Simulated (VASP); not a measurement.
Data:

```yaml
crystal:
  lattice:
    - [4.90360, 0.00000, 0.00000]
    - [0.00000, 4.90360, 0.00000]
    - [0.00000, 0.00000, 4.90360]
  atoms:
    - { symbol: Si, position: [0.50000, 0.50000, 0.50000] }
    - { symbol: Si, position: [0.00000, 0.00000, 0.00000] }
    - { symbol: Mo, position: [0.25000, 0.00000, 0.50000] }
    - { symbol: Mo, position: [0.50000, 0.25000, 0.00000] }
    - { symbol: Mo, position: [0.50000, 0.75000, 0.00000] }
    - { symbol: Mo, position: [0.75000, 0.00000, 0.50000] }
    - { symbol: Mo, position: [0.00000, 0.50000, 0.75000] }
    - { symbol: Mo, position: [0.00000, 0.50000, 0.25000] }
```

These are PBE GGA, VASP's PBE PAW potentials (set 64) (plane waves; VASP) values and carry that method's errors. Numerical set-up: 400 eV cut-off, 7×7×7 Γ-centred mesh, tetrahedra with Blöchl corrections, potentials Si Mo_sv.

**Question.** Tabulate the total density of states up to the Fermi level (states/eV per cell) against energy (eV; zero at the valence-band maximum or, without a gap, the Fermi level).

**Answer.** 
```
E (eV) | DOS (states/eV)
    -9.97 | # 0.70
    -9.68 | ## 1.16
    -9.28 | ##### 2.30
    -8.98 | ################ 7.69
    -8.58 |  0.05
    -8.28 |  0.00
    -7.88 |  0.00
    -7.59 |  0.00
    -7.19 |  0.00
    -6.89 |  0.00
    -6.49 |  0.00
    -6.20 | # 0.57
    -5.80 | ################# 8.15
    -5.50 | ####### 3.58
    -5.20 | ##### 2.24
    -4.80 | ################ 7.66
    -4.50 | #################### 9.78
    -4.11 | ########### 5.19
    -3.81 | ############### 7.05
    -3.41 | ########################## 12.6
    -3.11 | ################## 8.54
    -2.71 | ############# 6.31
    -2.42 | ####### 3.19
    -2.02 | ############################## 14.4
    -1.72 | ##################### 10.1
    -1.32 | ################### 9.12
    -1.02 | #### 1.95
    -0.73 | ###### 2.98
    -0.33 | ######### 4.22
    -0.03 | ####### 3.41
```
Within 2 eV below the Fermi level the largest weight inside VASP's projection spheres is Mo d.

The compound is Mo3Si in the A15 structure. It was relaxed first.
